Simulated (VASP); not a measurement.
# H9O4F in VASP: a series of runs, part 2 of 2

VASP 6.6.1. The steps go on from the part before.

### Step 3. Single point, LDA

Input file INCAR:

```
  PREC = Accurate
  ENCUT = 520
  EDIFF = 1E-6
  ISMEAR = -1
  SIGMA = 0.05
  LREAL = F
  LASPH = T
  NELM = 120
  ALGO = Normal
  ISIF = 2
  LWAVE = F
  LCHARG = F
  NBANDS = 33
  GGA_COMPAT = F
```

Input file KPOINTS:

```
regular mesh
0
Gamma
  1 1 1
```

Input file POSCAR:

```
H9O4F
1.0
    5.3601080000      0.0000000000      0.0000000000
    0.0000000000      5.3601080000      0.0000000000
    0.0000000000      0.0000000000      5.3601080000
O H F
4 9 1
Direct
    0.0991397935      0.1724405553      0.1440642614
    0.8388636945      0.3775856755      0.7877453215
    0.5006615538      0.6885682154      0.7337538721
    0.5135717415      0.9936180390      1.0703515675
    0.0224249213      0.2873449565      0.0121266213
    0.2940239264      0.0832445913      0.1065463606
    0.7328583678      0.2242865256      0.8225767093
    0.9603351276      0.3357021911      0.6622814316
    0.3652165218      0.5765928597      0.6528972924
    0.6343342336      0.5673579711      0.7275039981
    0.5347280316      0.9130972734      1.2320087580
    0.4983108549      0.8249087518      0.9138808397
    0.1592878352      0.2688565230      0.3112623850
    0.2194358770      0.4203273516      0.5134971161
```

Potentials or basis: VASP PAW LDA potentials, release 64 (O, H, F).

Command:

```
$ cat potpaw_LDA.64/O/POTCAR potpaw_LDA.64/H/POTCAR potpaw_LDA.64/F/POTCAR > POTCAR
$ mpirun -np 1 vasp_gam > vasp.out
```

OUTCAR:

```text
PREC = Accurate
   ENCUT = 520
   EDIFF = 1E-6
   ISMEAR = -1
   LREAL = F
   LASPH = T
   NELM = 120
   ISIF = 2

 ion  position               nearest neighbor table
   1  0.099  0.172  0.144-   5 1.02  13 1.08   6 1.17
   2  0.839  0.378  0.788-   8 0.96   7 1.02
   3  0.501  0.689  0.734-  10 0.97   9 1.04  12 1.21
   4  0.514  0.994  0.070-  11 0.97  12 1.24   6 1.29
   5  0.022  0.287  0.012-   1 1.02
   6  0.294  0.083  0.107-   1 1.17   4 1.29
   7  0.733  0.224  0.823-   2 1.02
   8  0.960  0.336  0.662-   2 0.96
   9  0.365  0.577  0.653-   3 1.04  14 1.37
  10  0.634  0.567  0.728-   3 0.97
  11  0.535  0.913  0.232-   4 0.97
  12  0.498  0.825  0.914-   3 1.21   4 1.24
  13  0.159  0.269  0.311-   1 1.08  14 1.39
  14  0.219  0.420  0.513-   9 1.37  13 1.39

  LATTYP: Found a simple cubic cell.
 ALAT       =     5.3601080000

[... 193 lines left out ...]
      5     -21.2081      2.00000
      6     -11.2484      2.00000
[... 24 lines left out ...]
     31       8.6639      0.00000
     32       8.8503      0.00000
 [bands above 32 left out]

------------------------ aborting loop because EDIFF is reached ----------------------------------------

  FORCE on cell =-STRESS in cart. coord.  units (eV):
  Direction    XX          YY          ZZ          XY          YZ          ZX
  --------------------------------------------------------------------------------------
  -------------------------------------------------------------------------------------
  Total        1.6296522     -0.6764368     -1.5365948     -2.8918025      0.1645105     -0.6727192
  in kB       16.9544957     -7.0374802    -15.9863498    -30.0855944      1.7115264     -6.9988035
  external PRESSURE =      -2.0231115 kB  Pullay stress =       0.0000000 kB

 VOLUME and BASIS-vectors are now :
 -----------------------------------------------------------------------------
  energy-cutoff  :      520.00
  volume of cell :      154.00
      direct lattice vectors                 reciprocal lattice vectors
     5.360108000  0.000000000  0.000000000     0.186563405  0.000000000  0.000000000
     0.000000000  5.360108000  0.000000000     0.000000000  0.186563405  0.000000000
     0.000000000  0.000000000  5.360108000     0.000000000  0.000000000  0.186563405

 POSITION                                       TOTAL-FORCE (eV/Angst)
 -----------------------------------------------------------------------------------
      0.53140      0.92430      0.77220         0.815864      0.534197      1.143071
      4.49640      2.02390      4.22240        -1.662170     -1.488905      1.652485
      2.68360      3.69080      3.93300        -1.364410      1.127655     -0.220745
      2.75280      5.32590      0.37709        -0.825345     -0.566705     -0.546765
      0.12020      1.54020      0.06500         0.227843     -0.232203      0.494734
      1.57600      0.44620      0.57110         0.160015     -0.024502     -0.926776
      3.92820      1.20220      4.40910         0.451742      0.762506      0.072269
      5.14750      1.79940      3.54990         1.503703      0.109795     -1.464257
      1.95760      3.09060      3.49960        -0.671304      0.418786     -0.086356
      3.40010      3.04110      3.89950         1.954487     -0.629326      0.479769
      2.86620      4.89430      1.24359         0.483016     -0.133201      0.193030
      2.67100      4.42160      4.89850        -0.050057      0.458640      0.186445
      0.85380      1.44110      1.66840        -0.671314      0.368102     -0.785474
      1.17620      2.25300      2.75240        -0.352070     -0.704839     -0.191430
 -----------------------------------------------------------------------------------
    total drift:                               -0.000165      0.000441     -0.000625

  FREE ENERGIE OF THE ION-ELECTRON SYSTEM (eV)
  ---------------------------------------------------
  free  energy   TOTEN  =       -71.3652656940 eV

  energy  without entropy=      -71.3652656940  energy(sigma->0) =      -71.36526569
```

OSZICAR:

```text
N       E                     dE             d eps       ncg     rms          rms(c)
DAV:   1     0.313813261817E+03    0.31381E+03   -0.22820E+04    66   0.112E+03
DAV:   2    -0.491437843394E+02   -0.36296E+03   -0.34683E+03    84   0.295E+02
DAV:   3    -0.775450356732E+02   -0.28401E+02   -0.28284E+02    83   0.846E+01
DAV:   4    -0.778970936161E+02   -0.35206E+00   -0.35172E+00    84   0.106E+01
DAV:   5    -0.779013270768E+02   -0.42335E-02   -0.42325E-02    92   0.111E+00    0.149E+01
DAV:   6    -0.717158908586E+02    0.61854E+01   -0.17818E+01    84   0.229E+01    0.515E+00
DAV:   7    -0.714947418604E+02    0.22115E+00   -0.95764E-01    84   0.477E+00    0.330E+00
DAV:   8    -0.713696294489E+02    0.12511E+00   -0.25280E-01    84   0.329E+00    0.684E-01
DAV:   9    -0.713607331393E+02    0.88963E-02   -0.28770E-02    92   0.117E+00    0.292E-01
DAV:  10    -0.713638231290E+02   -0.30900E-02   -0.13517E-02    76   0.745E-01    0.155E-01
DAV:  11    -0.713644304403E+02   -0.60731E-03   -0.11027E-03    84   0.289E-01    0.579E-02
DAV:  12    -0.713652143448E+02   -0.78390E-03   -0.51922E-04    76   0.134E-01    0.240E-02
DAV:  13    -0.713652492791E+02   -0.34934E-04   -0.60337E-05    92   0.707E-02    0.116E-02
DAV:  14    -0.713652652901E+02   -0.16011E-04   -0.17019E-05    76   0.229E-02    0.870E-03
DAV:  15    -0.713652656940E+02   -0.40396E-06   -0.55527E-06    92   0.159E-02
   1 F= -.71365266E+02 E0= -.71365266E+02  d E =-.548018E-10
```

stdout:

```text
POSCAR found type information on POSCAR O H F
 POSCAR found :  3 types and      14 ions
 scaLAPACK will be used
 LDA part: xc-table for (Slater(with rela. corr.)+CA(PZ))
 , standard interpolation
 POSCAR, INCAR and KPOINTS ok, starting setup
 FFT: planning ... GRIDC
 FFT: planning ... GRID_SOFT
 FFT: planning ... GRID
 WAVECAR not read
 entering main loop
```

Wall time 3.5 s (1 thread of Intel Xeon 6975P-C (Granite Rapids), shared host); peak memory 0.18 GiB.

Results:

```
Free energy   : -71.3653 eV
Pressure      : -0.2 GPa
Largest force : 2.777 eV/Å
```

Forces on the atoms (eV/Å):
```
O    0.816  0.534  1.143
O   -1.662 -1.489  1.652
O   -1.364  1.128 -0.221
O   -0.825 -0.567 -0.547
H    0.228 -0.232  0.495
H    0.160 -0.025 -0.927
H    0.452  0.763  0.072
H    1.504  0.110 -1.464
H   -0.671  0.419 -0.086
H    1.954 -0.629  0.480
H    0.483 -0.133  0.193
H   -0.050  0.459  0.186
H   -0.671  0.368 -0.785
F   -0.352 -0.705 -0.191
```

Caveat: the k points lie up to 1.17 Å⁻¹ apart; the atoms stand as in a frame of molecular dynamics.

### Step 4. Single point, LDA

Input file INCAR:

```
PREC = Accurate
ENCUT = 520
EDIFF = 1E-6
ISMEAR = -1
SIGMA = 0.05
LREAL = False
LASPH = True
NELM = 120
ALGO = Normal
ISIF = 2
LWAVE = False
LCHARG = True
LELF = True
LVHAR = True
NBANDS = 33
GGA_COMPAT = False
```

Input file KPOINTS:

```
Automatic mesh
0
Gamma
  1 1 1
```

Input file POSCAR:

```
H9O4F
1.0
    5.3601080000      0.0000000000      0.0000000000
    0.0000000000      5.3601080000      0.0000000000
    0.0000000000      0.0000000000      5.3601080000
O H F
4 9 1
Direct
    0.1304264765      0.1482246253      0.1323107669
    0.8818852157      0.3577353292      0.8255057547
    0.5124523610      0.6904338495      0.6653037588
    0.5349519077      1.0249606911      0.9666223143
    0.0174250220      0.2948074927     -0.0193093124
    0.2997887356      0.1048299773      0.0446632792
    0.7367015739      0.2387638458      0.8318675668
    0.9882636693      0.3548809091      0.6390169750
    0.3598248394      0.5868725033      0.6035512717
    0.6470205451      0.5810703814      0.7261607415
    0.6753222137      0.9608948178      1.0380014731
    0.4936467698      0.8830419089      0.8444792530
    0.1485604395      0.2581850963      0.2912254753
    0.1503887608      0.4136483817      0.4833298135
```

Command:

```
$ cat potpaw_LDA.64/O/POTCAR potpaw_LDA.64/H/POTCAR potpaw_LDA.64/F/POTCAR > POTCAR
$ mpirun -np 1 vasp_gam > vasp.out
```

It took 4.1 s on 1 thread of Intel Xeon 6975P-C (Granite Rapids), shared host; peak memory 0.18 GiB.

It converged, with:

```
Free energy   : -71.3208 eV
Pressure      : 1.9 GPa
Largest force : 4.271 eV/Å
```

Forces on the atoms (eV/Å):
```
O   -0.425  0.763 -0.920
O   -0.493  0.506 -1.433
O   -1.413 -0.557 -0.545
O   -2.035  1.788 -2.128
H    0.076 -1.154  0.470
H   -0.519  0.191  1.403
H    0.041 -0.186  0.265
H   -0.045  0.489  1.016
H    1.171  0.445  0.302
H    0.158 -0.384 -0.021
H    3.254 -1.273  2.456
H   -0.209 -0.551 -0.983
H    0.371 -0.496 -0.534
F    0.069  0.419  0.652
```

Stress tensor (GPa, compression positive):
```
 1.18 -2.38  1.32
-2.38  1.86  0.97
 1.32  0.97  2.54
```

Levels at points of the mesh, in eV from the Fermi level:
```tsv
k point	band 16	band 17	band 18	band 19	band 20	band 21	band 22	band 23	band 24	band 25
(0.00, 0.00, 0.00)	-2.64	-2.03	-1.81	-1.46	-1.31	3.86	7.83	8.23	8.40	9.21
```

Caveat: the k points lie up to 1.17 Å⁻¹ apart; the atoms stand as in a frame of molecular dynamics.

### Step 5. Molecular dynamics, LDA

Input file INCAR:

```
SYSTEM = H9O4F
PREC     = Normal         ! precision mode
ENCUT    = 440            ! plane-wave cutoff, eV
EDIFF    = 1E-5           ! SCF threshold, eV
ISMEAR   = -1             ! smearing method
SIGMA    = 0.05           ! smearing width, eV
LREAL    = .FALSE.        ! projectors in reciprocal space
LASPH    = .TRUE.         ! aspherical terms in the spheres
NELM     = 120            ! most SCF steps
ALGO     = Normal         ! electronic algorithm
ISIF     = 2              ! what is computed and relaxed
LWAVE    = .FALSE.        ! write WAVECAR
LCHARG   = .FALSE.        ! write CHGCAR
GGA      = CA             ! functional
NBANDS   = 33             ! bands
IBRION   = 0              ! ionic algorithm
NSW      = 40             ! ionic steps
POTIM    = 0.5            ! step
TEBEG    = 500.0        
TEEND    = 500.0        
ISYM     = 0            
NELMIN   = 4            
RANDOM_SEED= 231214 0 0   
MDALGO   = 3            
LANGEVIN_GAMMA= 20 20 20     
GGA_COMPAT= .FALSE.      
MAXMIX   = 40
```

Input file KPOINTS:

```
Automatic mesh
0
G
  1 1 1
  0 0 0
```

Input file POSCAR:

```
H9O4F
1.0
    5.3601080000      0.0000000000      0.0000000000
    0.0000000000      5.3601080000      0.0000000000
    0.0000000000      0.0000000000      5.3601080000
O H F
4 9 1
Direct
    0.0984551800      0.1785961200      0.1836016400
    0.8448177000      0.2502423500      0.7840121200
    0.5746410900      0.6864572200      0.7112704000
    0.4784920100      0.9234790100      1.1151023800
    0.0012759200      0.2199152100      0.0241881900
    0.2570732300      0.0670239000      0.1418231700
    0.7872047900      0.0920446800      0.7125108300
    0.9839323400      0.3221716800      0.6691841000
    0.4296769200      0.6368985400      0.6068400700
    0.6612549600      0.5251446000      0.7452321700
    0.6290106800      1.0265145600      1.1285863200
    0.5042923800      0.8224574000      0.9550272800
    0.1388290000      0.3177510300      0.3355092700
    0.1766241900      0.4378514800      0.5236207500
```

Command:

```
$ cat potpaw_LDA.64/O/POTCAR potpaw_LDA.64/H/POTCAR potpaw_LDA.64/F/POTCAR > POTCAR
$ mpirun -np 1 vasp_gam > vasp.out
```

Run time: 30 s. Hardware: 1 thread of Intel Xeon 6975P-C (Granite Rapids), shared host; peak memory 0.15 GiB.

Step by step:
| step | potential energy change (eV) | largest force (eV/Å) | pressure (GPa) | volume (Å³) | temperature (K) |
| --- | --- | --- | --- | --- | --- |
| 1 | 0.0000 | 0.3652 | -2.23 | 154.00 | 499 |
| 2 | 0.0272 | 0.7022 | -2.50 | 154.00 | 480 |
| 3 | 0.0873 | 1.3878 | -2.68 | 154.00 | 444 |
| 4 | 0.1671 | 1.8683 | -2.92 | 154.00 | 408 |
| 5 | 0.2379 | 2.0405 | -3.19 | 154.00 | 368 |
| 6 | 0.2847 | 2.0004 | -3.41 | 154.00 | 342 |
| 7 | 0.3093 | 2.0589 | -3.64 | 154.00 | 334 |
| 8 | 0.3101 | 1.9556 | -3.83 | 154.00 | 337 |
| 9 | 0.3049 | 1.9979 | -4.01 | 154.00 | 364 |
| 10 | 0.3023 | 2.0177 | -4.07 | 154.00 | 371 |
| 11 | 0.3039 | 1.9555 | -3.92 | 154.00 | 357 |
| 12 | 0.3139 | 1.8155 | -3.53 | 154.00 | 353 |
| 13 | 0.3389 | 1.9866 | -3.01 | 154.00 | 343 |
| 14 | 0.3767 | 2.7086 | -2.41 | 154.00 | 318 |
| 15 | 0.4138 | 3.2801 | -1.93 | 154.00 | 303 |
| 16 | 0.4324 | 3.4482 | -1.61 | 154.00 | 297 |
| 17 | 0.4427 | 3.2826 | -1.40 | 154.00 | 278 |
| 18 | 0.4435 | 3.3446 | -1.32 | 154.00 | 272 |
| 19 | 0.4306 | 3.7131 | -1.55 | 154.00 | 296 |
| 20 | 0.4162 | 3.7204 | -1.95 | 154.00 | 312 |
| 21 | 0.3923 | 3.2803 | -2.54 | 154.00 | 319 |
| 22 | 0.3792 | 2.7027 | -3.18 | 154.00 | 334 |
| 23 | 0.3703 | 2.0140 | -3.71 | 154.00 | 341 |
| 24 | 0.3675 | 1.8938 | -4.25 | 154.00 | 321 |
| 25 | 0.3733 | 2.1236 | -4.64 | 154.00 | 316 |
| 26 | 0.3857 | 2.2615 | -4.97 | 154.00 | 328 |
| 27 | 0.3998 | 2.3052 | -5.16 | 154.00 | 339 |
| 28 | 0.4284 | 2.2852 | -5.29 | 154.00 | 351 |
| 29 | 0.4625 | 2.1649 | -5.24 | 154.00 | 352 |
| 30 | 0.5041 | 1.9707 | -5.07 | 154.00 | 339 |
| 31 | 0.5361 | 1.7155 | -4.91 | 154.00 | 313 |
| 32 | 0.5523 | 1.6462 | -4.63 | 154.00 | 289 |
| 33 | 0.5693 | 1.6211 | -4.26 | 154.00 | 277 |
| 34 | 0.5919 | 1.6192 | -3.81 | 154.00 | 272 |
| 35 | 0.6053 | 2.0243 | -3.33 | 154.00 | 275 |
| 36 | 0.6136 | 2.4723 | -2.95 | 154.00 | 281 |
| 37 | 0.6140 | 2.8531 | -2.64 | 154.00 | 290 |
| 38 | 0.6016 | 2.9112 | -2.48 | 154.00 | 308 |
| 39 | 0.5792 | 2.5057 | -2.43 | 154.00 | 330 |
| 40 | 0.5561 | 1.8203 | -2.50 | 154.00 | 345 |

Caveat: the k points lie up to 1.17 Å⁻¹ apart; the cutoff is under 1.25 times the usual one of these potentials, so pressure, stress and relaxed cells hold a basis-set (Pulay) error.

### Step 6. Molecular dynamics, LDA

Input file INCAR:

```
SYSTEM = H9O4F
PREC = Normal ; ENCUT = 440
EDIFF = 1E-5 ; ISMEAR = -1
SIGMA = 0.05 ; LREAL = .FALSE.
LASPH = .TRUE. ; NELM = 120
ALGO = Normal ; ISIF = 2
LWAVE = .FALSE. ; LCHARG = .FALSE.
NBANDS = 33 ; IBRION = 0
NSW = 40 ; POTIM = 0.5
TEBEG = 500.0 ; TEEND = 500.0
ISYM = 0 ; NELMIN = 4
RANDOM_SEED = 86477 0 0 ; MDALGO = 3
LANGEVIN_GAMMA = 50 50 50 ; GGA_COMPAT = .FALSE.
MAXMIX = 40
```

KPOINTS is that of step 5.

Input file POSCAR:

```
H9O4F
1.0
    5.3601080000      0.0000000000      0.0000000000
    0.0000000000      5.3601080000      0.0000000000
    0.0000000000      0.0000000000      5.3601080000
O H F
4 9 1
Direct
    0.0717975400      0.2083498700      0.1696965200
    0.8238031900      0.3018968100      0.8104848900
    0.4875998800      0.6828780500      0.7517478300
    0.4209619100      0.9418103400      1.1244589200
   -0.0090012900      0.2823931100      0.0151662700
    0.2463112800      0.1088373800      0.1314223700
    0.7017641700      0.1622150000      0.8112781900
    0.9703713100      0.3022863600      0.6750792600
    0.3343508100      0.5931586700      0.6866877700
    0.6385528300      0.5637928200      0.7795900500
    0.5073326800      0.8502507600      1.2543068700
    0.4477903500      0.8091860700      0.9560077700
    0.1410319800      0.3112553600      0.3353270800
    0.1856628000      0.3754111700      0.5491216600
```

Potentials or basis: VASP PAW LDA potentials, release 64 (O, H, F).

Command:

```
$ cat potpaw_LDA.64/O/POTCAR potpaw_LDA.64/H/POTCAR potpaw_LDA.64/F/POTCAR > POTCAR
$ mpirun -np 1 vasp_gam > vasp.out
```

It took 31 s on 1 thread of Intel Xeon 6975P-C (Granite Rapids), shared host; peak memory 0.15 GiB.

Step by step:
| step | potential energy change (eV) | largest force (eV/Å) | pressure (GPa) | volume (Å³) | temperature (K) |
| --- | --- | --- | --- | --- | --- |
| 1 | 0.0000 | 2.2942 | -1.71 | 154.00 | 475 |
| 2 | 0.0129 | 2.4315 | -1.54 | 154.00 | 453 |
| 3 | 0.0392 | 2.5517 | -1.34 | 154.00 | 457 |
| 4 | 0.0733 | 2.6748 | -0.96 | 154.00 | 436 |
| 5 | 0.1098 | 2.7655 | -0.61 | 154.00 | 405 |
| 6 | 0.1384 | 2.9194 | -0.30 | 154.00 | 392 |
| 7 | 0.1486 | 3.0118 | 0.12 | 154.00 | 391 |
| 8 | 0.1363 | 3.2837 | 0.66 | 154.00 | 388 |
| 9 | 0.0953 | 3.6075 | 1.03 | 154.00 | 401 |
| 10 | 0.0483 | 3.7939 | 1.27 | 154.00 | 453 |
| 11 | 0.0125 | 3.6919 | 1.36 | 154.00 | 518 |
| 12 | -0.0080 | 3.3960 | 1.42 | 154.00 | 545 |
| 13 | -0.0014 | 3.0989 | 1.50 | 154.00 | 522 |
| 14 | 0.0183 | 2.8254 | 1.60 | 154.00 | 507 |
| 15 | 0.0579 | 2.7284 | 1.65 | 154.00 | 503 |
| 16 | 0.0974 | 2.9609 | 1.62 | 154.00 | 479 |
| 17 | 0.1097 | 2.9576 | 1.42 | 154.00 | 462 |
| 18 | 0.1102 | 2.9064 | 1.16 | 154.00 | 452 |
| 19 | 0.1004 | 2.6481 | 0.83 | 154.00 | 456 |
| 20 | 0.0932 | 2.4827 | 0.45 | 154.00 | 468 |
| 21 | 0.1021 | 2.3726 | 0.16 | 154.00 | 442 |
| 22 | 0.1219 | 2.2886 | -0.12 | 154.00 | 391 |
| 23 | 0.1516 | 2.4838 | -0.39 | 154.00 | 373 |
| 24 | 0.1799 | 2.6128 | -0.57 | 154.00 | 351 |
| 25 | 0.1981 | 2.7119 | -0.77 | 154.00 | 372 |
| 26 | 0.1961 | 2.7232 | -1.05 | 154.00 | 421 |
| 27 | 0.1715 | 2.6093 | -1.34 | 154.00 | 449 |
| 28 | 0.1291 | 2.6292 | -1.65 | 154.00 | 464 |
| 29 | 0.0952 | 2.4886 | -1.99 | 154.00 | 480 |
| 30 | 0.0649 | 2.2691 | -2.28 | 154.00 | 516 |
| 31 | 0.0444 | 2.0631 | -2.51 | 154.00 | 564 |
| 32 | 0.0340 | 1.8891 | -2.60 | 154.00 | 596 |
| 33 | 0.0370 | 1.7164 | -2.46 | 154.00 | 589 |
| 34 | 0.0654 | 1.7685 | -2.23 | 154.00 | 541 |
| 35 | 0.0955 | 1.9343 | -1.93 | 154.00 | 535 |
| 36 | 0.1237 | 2.0424 | -1.59 | 154.00 | 532 |
| 37 | 0.1502 | 2.0796 | -1.33 | 154.00 | 532 |
| 38 | 0.1636 | 2.4766 | -1.14 | 154.00 | 528 |
| 39 | 0.1648 | 2.4200 | -1.26 | 154.00 | 523 |
| 40 | 0.1509 | 1.9569 | -1.46 | 154.00 | 553 |

Caveat: the k points lie up to 1.17 Å⁻¹ apart; the cutoff is under 1.25 times the usual one of these potentials, so pressure, stress and relaxed cells hold a basis-set (Pulay) error.

### Step 7. Overview

| task | cell | cutoff (eV) | pressure (GPa) | largest force (eV/Å) |
| --- | --- | --- | --- | --- |
| single point | as given, atomic positions A | 520 | -0.8 | 2.70 |
| single point | as given, atomic positions B | 520 | -0.2 | 2.78 |
| single point | as given, atomic positions C | 520 | 1.9 | 4.27 |
| molecular dynamics | as given, atomic positions D | 440 | - | - |
| molecular dynamics | as given, atomic positions E | 440 | - | - |

Alike in all rows: level LDA; potentials or basis VASP PAW LDA potentials, release 64 (O, H, F); no spin polarisation; k mesh 1 × 1 × 1; smearing fermi-dirac 0.05 eV.

Caveats: all runs use coarse meshes; the atoms stand as in a frame of molecular dynamics (at least some runs); the cutoff is under 1.25 times the usual one of these potentials, so pressure, stress and relaxed cells hold a basis-set (Pulay) error (at least some runs).

Absolute energies hang on the potentials; compare differences alone.
